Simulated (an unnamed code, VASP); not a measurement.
## TaC (TaC strained to the junction's net): VASP beside the unnamed code

Wanted: the spread between two codes on one cell, functional and k mesh. The cell is generated by rule, not measured, and may not be a known phase. The structure shown is the end of the unnamed-code relaxation below.

Program: the unnamed code. Level of theory: plane waves, with VASP 6.6.1 beside it; PBE. Results are calculated unless marked as measured.

**1. The starting structure**

The structure is cubic, space group Fm-3m (No. 225). The conventional cell has a = 4.478 Å, b = 4.478 Å, c = 4.478 Å, α = 90.00°, β = 90.00°, γ = 90.00°. Ta has 6 C at 2.24 Å nearest. C has 6 Ta at 2.24 Å nearest. Farther neighbours are not listed. That group holds within 0.01 Å; judged at 0.001 Å it is R-3m (No. 166).

**2. The unnamed code: relaxation, PBE**

The unnamed code runs on its default PAW (the set named soft_2) files.

This run makes the geometry at which the two programs are then compared.

Input file input.yaml:

```yaml
crystal:
  lattice:
    - [3.168, 0.0, 0.0]
    - [-1.584, 2.7435684792, 0.0]
    - [0.0, 0.0, 7.7593104968]
  atoms:
    - { symbol: Ta, position: [0.0, 0.0, 0.0] }
    - { symbol: C, position: [0.3333333333, 0.6666666667, 0.1666666667] }
    - { symbol: Ta, position: [0.6666666667, 0.3333333333, 0.3333333333] }
    - { symbol: C, position: [0.0, 0.0, 0.5] }
    - { symbol: Ta, position: [0.3333333333, 0.6666666667, 0.6666666667] }
    - { symbol: C, position: [0.6666666667, 0.3333333333, 0.8333333333] }
kpoints:
  mp_grid: { grid: [12, 12, 4] }
scf:
  occupations: { method: fermi_dirac, width: 0.1 }
  max_iter: 150
hamiltonian:
  xc: pbe
relax:
  f_tol: 0.01
  max_steps: 40
  cell: { fix: [a, b, angles] }
```

The run is started by

```sh
dft run input.yaml --threads 4 --pin off --max-ram 12288MiB --backend cpu --events-out ev --progress --plain --runs-dir out
```

Numbers of over 12 decimals in the logs are rounded to 6 here.

Log:

```text
Engine: dft, aarch64-unknown-linux-gnu
Pseudopotentials: kind: paw
Pseudopotential: Ta, paw, valence charge 13, recommended cutoff 420 eV (normal), Ta.paw
Pseudopotential: C, paw, valence charge 4, recommended cutoff 420 eV (normal), C.paw
Functional definition: PBE
  parameter kappa = 0.804
  parameter beta = 0.066725
  exchange = pbe_x(kappa = kappa, mu = beta*pi^2/3)
  correlation = pbe_c(beta = beta)
Crystal: 6 atoms, lattice volume = 67.441 Å³
Basis set: ecut = 420 eV, 1333 PW (Γ), exchange–correlation on 48×48×108 points (8 copies of the dense FFT grid, shifted against one another)
Bands: 32, of which v1, the nominal top of the filled ones, is band 26 counted from 1 (25 counted from 0)
Symmetry: 36 space group operations
Space group: R-3m (ITA 166), of the structure as read, at distance tolerance 4.1e-5 Å
k-points: 69 of 576
Non-local potential: Ta, projectors of the file, l = 0: 3, l = 1: 2, l = 2: 2, l = 3: 1
Non-local potential: C, projectors of the file, l = 0: 2, l = 1: 2, l = 2: 1
PAW form: soft (Blöchl's): semilocal exchange-correlation on the pseudo side does not see the compensation charge
PAW one-centre angular grid: Ta, 590 points (default); XC on 64 Gauss nodes
PAW one-centre angular grid: C, 110 points (default); XC on 64 Gauss nodes
Initial density: superposition of atomic densities (neutral atoms: chi_scale 0, normalization atom), corrected by the library's trained network
Initial wavefunctions: pseudopotential atomic-orbital guess
Functional: x = pbe(κ = 0.804, μ = 0.219515), c = pbe(β = 0.066725)
SCF iter   1: F=—  HF=-30553.193183 eV  |F-HF|=—  |Δ(HF+E_count)|=         —  Δρ=1.99e-3  dr2=2.23e-3  ethr=1.77e-3  ⟨swp⟩=5.3  Hψ=9026  notcnv=0
preconditioner: auto → Kerker (q_TF=auto, 2.604 Å⁻¹)  [metal: Δε(μ)=0.033 eV  Ē_g=8.304 eV  σ=0.100 eV  W_gap=0.08  n_scr=24 (ndim 8)  ℏωp=23.5 eV  f_vac=0.000  D(μ)=1.72/eV (n_scr^D=4)]
SCF iter   2: F=—  HF=-30553.192793 eV  |F-HF|=—  |Δ(HF+E_count)|=   3.90e-4  Δρ=1.01e-3  dr2=3.52e-4  ethr=4.37e-6  ⟨swp⟩=2.0  Hψ=4427  notcnv=0
SCF iter   3: F=—  HF=-30553.193026 eV  |F-HF|=—  |Δ(HF+E_count)|=   2.33e-4  Δρ=3.22e-4  dr2=3.18e-5  ethr=6.89e-7  ⟨swp⟩=2.0  Hψ=3083  notcnv=0
SCF iter   4: F=—  HF=-30553.193094 eV  |F-HF|=—  |Δ(HF+E_count)|=   6.74e-5  Δρ=5.53e-5  dr2=2.02e-6  ethr=6.24e-8  ⟨swp⟩=2.0  Hψ=2907  notcnv=0
iter 5 did not close the SCF: its close was put off for the readings that it lacked (scf_convergence_deferred on its scf_iter line)
SCF iter   5: F=-30553.193094 eV  HF=-30553.193094 eV  |F-HF|=3.00e-8  |Δ(HF+E_count)|=   1.32e-7  Δρ=1.55e-5  dr2=9.58e-8  ethr=3.96e-9  ⟨swp⟩=2.0  Hψ=3111  notcnv=0
SCF iter   6: F=-30553.193094 eV  HF=-30553.193094 eV  |F-HF|=3.18e-9  |Δ(HF+E_count)|=   4.88e-9  Δρ=3.73e-6  dr2=5.98e-9  ethr=1.88e-10  ⟨swp⟩=2.4  Hψ=6958  notcnv=0
SCF 1 converged in 6 iterations: F = -30553.193094 eV  dr2 = 5.98e-9
  greatest PAW one-centre occupation: 0.999 electrons in one spin orbital (limit 2), on the Ta atom at site 4 (counted from 0), in its partial waves of l = 0
relax step   1: F+E_penalty+E_count = -30553.19309391 eV  Δ(F+E_penalty+E_count) = +0.000e0 eV  max|allowed force component| = 8.630e-27 eV/Å  Δτ_max = 0.0000 Å  P = -0.924 GPa  Ω = 67.441 Å³  fix = [a, b, alpha, beta, gamma]  reactions: a -0.904, b -0.904 GPa  (6 SCF iters, dr2 threshold 1.00e-7 eV, accepted)
[...]
relax step   2: F+E_penalty+E_count = -30553.19343658 eV  Δ(F+E_penalty+E_count) = -3.427e-4 eV  max|allowed force component| = 6.255e-27 eV/Å  Δτ_max = 0.0000 Å  P = +0.254 GPa  Ω = 67.197 Å³  energy of the carried Pulay correction = +4.521e-4 eV  fix = [a, b, alpha, beta, gamma]  (4 SCF iters, dr2 threshold 6.00e-7 eV, rejected (line search))
[...]
relax step   3: F+E_penalty+E_count = -30553.19364589 eV  Δ(F+E_penalty+E_count) = -5.520e-4 eV  max|allowed force component| = 1.695e-27 eV/Å  Δτ_max = 0.0000 Å  P = -0.380 GPa  Ω = 67.328 Å³  energy of the carried Pulay correction = +2.096e-4 eV  fix = [a, b, alpha, beta, gamma]  reactions: a -0.568, b -0.568 GPa  (6 SCF iters, accepted)
[...]
relax step   4: F+E_penalty+E_count = -30553.19348885 eV  Δ(F+E_penalty+E_count) = +1.570e-4 eV  max|allowed force component| = 3.871e-27 eV/Å  Δτ_max = 0.0000 Å  P = -0.384 GPa  Ω = 67.328 Å³  fix = [a, b, alpha, beta, gamma]  reactions: a -0.570, b -0.570 GPa  stress off target by 1.13e-2 GPa on what of the cell is left free  SCF on the basis re-selected at this cell (its energy is not comparable with the rows above)  (3 SCF iters)
basis re-selected at this cell: Δ(F+E_penalty+E_count) = +1.570e-4 eV, ΔP = -0.004 GPa vs the last step (what re-selecting the basis moved, of the pressure what is left beyond the Pulay correction that the steps carried, after the strain that the cell walked since its last selection, with what the two solves' SCF thresholds leave and, on support functions, any second-order correction that the steps lacked; it is no m [...]
SCF converged after 3 iterations
Free energy (F): -30553.193489 eV
Harris-Foulkes:  -30553.193489 eV  (|F-HF|=4.37e-11)
Internal energy: -30553.135691 eV  (E = F + TS)
E sigma→0 (E₀):  -30553.164590 eV
Entropy (-TS):   -0.057798 eV (-9.633 meV/atom)
Fermi energy:    19.701019 eV
--- Per-component energies (eV) ---
  E_band       = -208.453068
  E_kinetic    = 1368.247182
  E_local      = -1685.486463  (includes V_loc(G=0)·N_el)
  E_nonlocal   = 122.343643
  E_hartree    = 571.084323
  E_xc         = -803.572801
  E_vxc        = -796.271554  (∫ρ·V_xc dr)
  E_paw        = -25487.412589  (= ΣΔE_a)
  E_vpaw       = -359.454929  (= ΣTr[D̂ρ^β])
  E_aug_tail   = 0.000525  (compensation charges beyond the density's cutoff)
  E_ewald      = -4638.339512
  E_smearing   = -0.057798  (= −TS)
  E_closure    = 0.000000  (closes the sum)
  Σ components = -30553.193489   (vs F -30553.193489, Δ=0.00e0)
--- Forces (eV/Å), atoms counted from 1 ---
  atom   1  Ta    -0.00000000     0.00000000     0.00000000
  atom   2  C      0.00000000     0.00000000     0.00000000
  atom   3  Ta     0.00000000    -0.00000000     0.00000000
  atom   4  C      0.00000000    -0.00000000     0.00000000
  atom   5  Ta    -0.00000000     0.00000000     0.00000000
  atom   6  C     -0.00000000     0.00000000     0.00000000
  max |Σ_I F_I| component: 2.19e-27 eV/Å
--- Stress (GPa, compression-positive) ---
       -0.569633       0.000000       0.000000
       -0.000000      -0.569633      -0.000000
        0.000000      -0.000000      -0.011319
  P = ⅓ Tr σ = -0.3835 GPa (-3.835 kbar)
--- Relaxed structure (3 steps of the walk, 2 accepted, 1 SCFs on fresh bases) ---
  F+E_penalty+E_count = -30553.19348885 eV   max|allowed force component| = 3.871e-27 eV/Å   (the final SCF, on the basis selected at the relaxed cell)
  cell:  # Å, volume = 67.3277 Å³
    - [3.168000, 0, 0]
    - [-1.584000, 2.743568, 0]
    - [0, 0, 7.746271]
  atoms:
    - { symbol: Ta, position: [0, 0, 0] }
    - { symbol: C, position: [0.333333, 0.666667, 0.166667] }
    - { symbol: Ta, position: [0.666667, 0.333333, 0.333333] }
    - { symbol: C, position: [0, 0, 0.500000] }
    - { symbol: Ta, position: [0.333333, 0.666667, 0.666667] }
    - { symbol: C, position: [0.666667, 0.333333, 0.833333] }
```

The job ended after 5.3 s (4 threads of Arm Neoverse V2, shared host; peak memory 0.45 GiB).

**3. VASP: single point, PBE**

The same cell, functional, mesh and smearing now go to VASP, with its own data sets.

Lines of VASP's logs that name or quote its potential files are left out.

Input file INCAR:

```
SYSTEM = TaC
PREC = Accurate
ENCUT = 600
EDIFF = 1E-06
NELM = 120
ISMEAR = -1
SIGMA = 0.1
LREAL = .FALSE.
ALGO = Normal
GGA = PE
NBANDS = 28
LASPH = .TRUE.
LORBIT = 11
LWAVE = .FALSE.
LCHARG = .FALSE.
ISIF = 2
GGA_COMPAT = .FALSE.
KPAR = 2
```

Input file POSCAR:

```
TaC
1.0
    3.1680000000      0.0000000000      0.0000000000
   -1.5840000000      2.7435684792      0.0000000000
    0.0000000000      0.0000000000      7.7462705553
Ta C
3 3
Direct
    0.0000000000      0.0000000000      0.0000000000
    0.6666666667      0.3333333333      0.3333333333
    0.3333333333      0.6666666667      0.6666666667
    0.3333333333      0.6666666667      0.1666666667
    0.0000000000      0.0000000000      0.5000000000
    0.6666666667      0.3333333333      0.8333333333
```

Input file KPOINTS:

```
Automatic mesh
0
Gamma
12 12 4
0 0 0
```

PAW data sets: Ta_pv and C (PBE family, release 64).

The run is started by

```sh
mpirun -np 2 vasp_std
```

Log:

```text
[banner, memory and clock lines left out]
running    2 mpi-ranks, on    1 nodes
 distrk:  each k-point on    1 cores,    2 groups
 distr:  one band on    1 cores,    1 groups

 POSCAR found type information on POSCAR TaC
 POSCAR found :  2 types and       6 ions
 LDA part: xc-table for (Slater+PW92), standard interpolation
 POSCAR, INCAR and KPOINTS ok, starting setup
 FFT: planning ... GRIDC
 FFT: planning ... GRID_SOFT
 FFT: planning ... GRID
 WAVECAR not read
 entering main loop
       N       E                     dE             d eps       ncg     rms          rms(c)
DAV:   1     0.411013228735E+03    0.41101E+03   -0.26568E+04  3864   0.183E+03
DAV:   2    -0.538741510605E+02   -0.46489E+03   -0.45444E+03  4368   0.490E+02
DAV:   3    -0.766407484444E+02   -0.22767E+02   -0.22265E+02  4884   0.952E+01
DAV:   4    -0.770939574432E+02   -0.45321E+00   -0.44809E+00  4984   0.125E+01
DAV:   5    -0.771012389514E+02   -0.72815E-02   -0.72490E-02  4968   0.138E+00    0.414E+01
DAV:   6    -0.668327474101E+02    0.10268E+02   -0.60363E+01  4588   0.377E+01    0.166E+01
DAV:   7    -0.666920139095E+02    0.14073E+00   -0.18089E+00  4592   0.746E+00    0.783E+00
DAV:   8    -0.666515632458E+02    0.40451E-01   -0.13888E-01  4648   0.230E+00    0.604E-01
DAV:   9    -0.666482718981E+02    0.32913E-02   -0.42355E-02  5316   0.831E-01    0.240E-01
DAV:  10    -0.666476273983E+02    0.64450E-03   -0.93877E-03  4868   0.569E-01    0.879E-02
DAV:  11    -0.666475200608E+02    0.10734E-03   -0.35377E-04  5020   0.121E-01    0.326E-02
DAV:  12    -0.666474996406E+02    0.20420E-04   -0.17243E-04  4976   0.707E-02    0.124E-02
DAV:  13    -0.666474983994E+02    0.12412E-05   -0.63367E-06  4352   0.157E-02    0.280E-03
DAV:  14    -0.666474983204E+02    0.78964E-07   -0.21696E-07  2656   0.385E-03
   1 F= -.66647498E+02 E0= -.66618601E+02  d E =-.577943E-01
```

OUTCAR, selected parts (step 3):

```text
ion  position               nearest neighbor table
   1  0.000  0.000  0.000-   4 2.24   6 2.24   6 2.24   4 2.24   6 2.24   4 2.24   2 3.16   3 3.16
                             3 3.16   2 3.16   2 3.16   3 3.16
   2  0.667  0.333  0.333-   4 2.24   4 2.24   5 2.24   4 2.24   5 2.24   5 2.24   1 3.16   1 3.16
                             1 3.16   3 3.16   3 3.16   3 3.16
   3  0.333  0.667  0.667-   6 2.24   6 2.24   5 2.24   6 2.24   5 2.24   5 2.24   1 3.16   1 3.16
                             1 3.16   2 3.16   2 3.16   2 3.16
   4  0.333  0.667  0.167-   2 2.24   2 2.24   1 2.24   2 2.24   1 2.24   1 2.24
   5  0.000  0.000  0.500-   2 2.24   3 2.24   2 2.24   3 2.24   2 2.24   3 2.24
   6  0.667  0.333  0.833-   3 2.24   3 2.24   1 2.24   3 2.24   1 2.24   1 2.24

  LATTYP: Found a hexagonal cell.
 ALAT       =     3.1680000000
 C/A-ratio  =     2.4451611601

 Subroutine GETGRP returns: Found 12 space group operations
 (whereof 12 operations were pure point group operations)

The static configuration has the point symmetry D_3d.

 Found     69 irreducible k-points:

   k-points           NKPTS =     69   k-points in BZ     NKDIM =     69   number of bands    NBANDS=     28

   dimension x,y,z NGX =    28 NGY =   28 NGZ =   64
   dimension x,y,z NGXF=    56 NGYF=   56 NGZF=  128

   ENCUT  =  600.0 eV  44.10 Ry    6.64 a.u.   6.33  6.33 15.47*2*pi/ulx,y,z

   NELECT =      45.0000    total number of electrons

 k-points in reciprocal lattice and weights: Automatic mesh
   0.00000000  0.00000000  0.00000000       0.002
   0.08333333  0.00000000  0.00000000       0.010
   0.16666667  0.00000000  0.00000000       0.010
   0.25000000  0.00000000  0.00000000       0.010
   0.33333333  0.00000000  0.00000000       0.010
   0.41666667  0.00000000  0.00000000       0.010
   0.50000000  0.00000000  0.00000000       0.005
   0.08333333  0.08333333  0.00000000       0.010
   0.16666667  0.08333333  0.00000000       0.021
[...]
0.33333333  0.25000000  0.50000000       0.021
   0.33333333  0.33333333  0.50000000       0.003

 average (electrostatic) potential at core
       1 -35.4645       2 -35.4645       3 -35.4645       4 -46.8537       5 -46.8537
       6 -46.8537

 E-fermi :   8.2460

 k-point     1 :       0.0000    0.0000    0.0000
  band No.  band energies     occupation
    ...
     20       6.9290      2.00000
     21       6.9541      2.00000
     22       7.7681      1.98332
     23       7.7681      1.98332
     24       7.7825      1.98077
     25       8.8809      0.00349
     26       8.8809      0.00349
     27       9.6364      0.00000
     28       9.6366      0.00000

 k-point     2 :       0.0833    0.0000    0.0000
  band No.  band energies     occupation
    ...
     20       6.4529      2.00000
     21       6.4711      2.00000
     22       7.1179      1.99997
     23       7.7901      1.97926
     24       8.2996      0.73836
     25       8.6456      0.03612
     26       9.1965      0.00015
     27       9.6380      0.00000
     28       9.6431      0.00000

 k-point     3 :       0.1667    0.0000    0.0000
  band No.  band energies     occupation
    ...
     20       5.3082      2.00000
     21       5.6152      2.00000
     22       7.2907      1.99986
     23       7.6789      1.99313
     24       8.2668      0.89641
     25       8.9603      0.00158
     26       9.0603      0.00058
     27      10.2607      0.00000
     28      10.8829      0.00000

  Total        0.0033914      0.0033914      0.2367373      0.0000000     -0.0000000      0.0000000
  in kB        0.0807032      0.0807032      5.6335692      0.0000000     -0.0000000      0.0000000
  external PRESSURE =       1.9316585 kB  Pullay stress =       0.0000000 kB

  energy-cutoff  :      600.00
  volume of cell :       67.33
      direct lattice vectors                 reciprocal lattice vectors
     3.168000000  0.000000000  0.000000000     0.315656566  0.182244403  0.000000000
    -1.584000000  2.743568479  0.000000000     0.000000000  0.364488806  0.000000000
     0.000000000  0.000000000  7.746270555     0.000000000  0.000000000  0.129094381

 POSITION                                       TOTAL-FORCE (eV/Angst)
 -----------------------------------------------------------------------------------
      0.00000      0.00000      0.00000        -0.000000     -0.000000      0.000000
      1.58400      0.91452      2.58209        -0.000000      0.000000     -0.000000
     -0.00000      1.82905      5.16418         0.000000     -0.000000      0.000000
     -0.00000      1.82905      1.29105         0.000000     -0.000000      0.000000
      0.00000      0.00000      3.87314        -0.000000     -0.000000      0.000000
      1.58400      0.91452      6.45523         0.000000     -0.000000      0.000000
 -----------------------------------------------------------------------------------
    total drift:                               -0.000000      0.000000      0.000000

  FREE ENERGIE OF THE ION-ELECTRON SYSTEM (eV)
  ---------------------------------------------------
  free  energy   TOTEN  =       -66.6474983204 eV

  energy  without entropy=      -66.5897039760  energy(sigma->0) =      -66.61860115

 total charge
# of ion       s       p       d       tot
------------------------------------------
    1        0.298   6.264   2.365   8.928
    2        0.298   6.264   2.365   8.928
    3        0.298   6.264   2.365   8.928
    4        0.862   1.575   0.000   2.437
    5        0.862   1.575   0.000   2.437
    6        0.862   1.575   0.000   2.437
--------------------------------------------------
tot          3.479  23.518   7.095  34.093

[... 3 further parts left out ...]
```

This run has no spin polarisation. Its electron count is odd, so without a moment it is a metal by construction.

**4. Comparison**

Known differences besides the potentials themselves: the data sets hold 51 valence electrons in the unnamed code (on its default PAW (the set named soft_2) files) and 45 in VASP; the cutoff is 420 eV in the unnamed code and 600 eV in VASP; the unnamed code's pressure holds a Pulay correction, VASP's none. Total energies have different zeros and are not compared.

Compared:

```tsv
quantity	unnamed code	VASP	difference
pressure (GPa)	-0.38	0.19	-0.58
```

**5. Summary of results**

| Property | Result |
| --- | --- |
| difference in pressure (single point, PBE) | -0.58 GPa |

In words: The difference in pressure is -0.58 GPa (single point, PBE), within the 1 GPa picked in this series as the mark of a large difference. The data sets hold unlike numbers of valence electrons (51 in the unnamed code and 45 in VASP), so part of the differences may come from the potentials. Such differences can come from data sets, numerical settings and the points named under the comparisons, not from the functional's error against experiment.

[Lines on the potential files, build, host, timing and source positions are cut from VASP's logs without a mark.]

[Logs are printed without paths, hosts, clocks, repeated set-up lines and the standing remarks that a program may print on its own settings, such as how far it seeks lower states.]

[Hosts, paths, dates, database ids (printed as entryN), source tags and the programs' standing remarks are cut or masked in the printed files.]

[VASP runs that did not converge can be left out without a line of their own.]
